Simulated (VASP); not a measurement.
```xyz
2
Lattice="0.0000 2.2268 2.2721 2.2034 0.0000 2.2721 2.2034 2.2268 0.0000" Properties=species:S:1:pos:R:3 pbc="T T T"
Ga     0.0000     0.0000     0.0000
N      1.1539     1.1134     1.1360
```

The numbers are results of PBE GGA, VASP's PBE PAW potentials (set 64) (plane waves; VASP), not measurements. Settings: 520 eV cut-off, 9×9×9 Γ-centred mesh, Gaussian smearing of 0.050 eV, potentials Ga_d N.

Problem. What does the run give for the energy per atom (σ→0), pressure, band gap (on the k-mesh) with the smallest direct gap where there is one?

Solution. 
```json
{
  "band gap (on the k-mesh)": "1.82 eV",
  "smallest direct gap (on the k-mesh)": "1.82 eV",
  "energy per atom (σ→0)": "-6.046 eV/atom",
  "pressure": "10.61 GPa"
}
```

The compound is GaN in the zinc blende structure, a metastable form; wurtzite is the usual one. The cell was not relaxed at this level, atoms are displaced from their ideal sites.
